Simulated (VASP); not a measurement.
An input for the unnamed code (written as the equivalent of a VASP run, and not itself run):

Unnamed-code input:
```yaml
crystal:
  lattice:
    - [0.0000000, 3.0104350, 3.0104350]
    - [3.0104350, 0.0000000, 3.0104350]
    - [3.0104350, 3.0104350, 0.0000000]
  atoms:
    - { symbol: Sn, position: [0.0000000, 0.0000000, 0.0000000] }
    - { symbol: Se, position: [0.5000000, 0.5000000, 0.5000000] }
kpoints:
  mp_grid: { grid: [5, 5, 5] }
hamiltonian:
  xc: pbe
  pseudopotentials: { kind: paw }
scf:
  occupations: { method: gaussian, width: 0.01 }
  max_iter: 100
output: { forces: true, stress: true, eigenvalues: true }
```

Translate this input to VASP (INCAR, KPOINTS, POSCAR, choice of POTCAR).

One answer among several that fit: 
POSCAR:
```
SnSe
4.2573980
  0.0000000000   0.7071067821   0.7071067821
  0.7071067821   0.0000000000   0.7071067821
  0.7071067821   0.7071067821   0.0000000000
Sn Se
1 1
direct
  0.0000000000   0.0000000000   0.0000000000
  0.5000000000   0.5000000000   0.5000000000
```

### INCAR
```
# general
SYSTEM=SnSe
PREC  =Normal
ENCUT =500
LREAL =.FALSE.
LASPH =.TRUE.

# electronic loop
EDIFF =1E-8
NELM  =100
ALGO  =Normal

# smearing
ISMEAR=0
SIGMA =0.01

# functional
GGA   =PE

# output
LWAVE =.TRUE.
LCHARG=.FALSE.
```

**KPOINTS**
```
Regular mesh
0
G
 5 5 5
0 0 0
```

POTCAR, in this order: Sn_d_GW Se_GW (PBE.64 set). Program: vasp_std.

What does not carry over: each code has its own PAW files, so the cut-off isn't converted (ENCUT is set for VASP's; basis.ecutwfc is left out, and the unnamed code then takes the one that its files recommend); the unnamed code stops its SCF on the density residual and VASP on the energy change (EDIFF).

The structure comes from a computed database's SnSe entry (Fm-3m); how it stands against other phases isn't given here. The cell was not relaxed at this level.
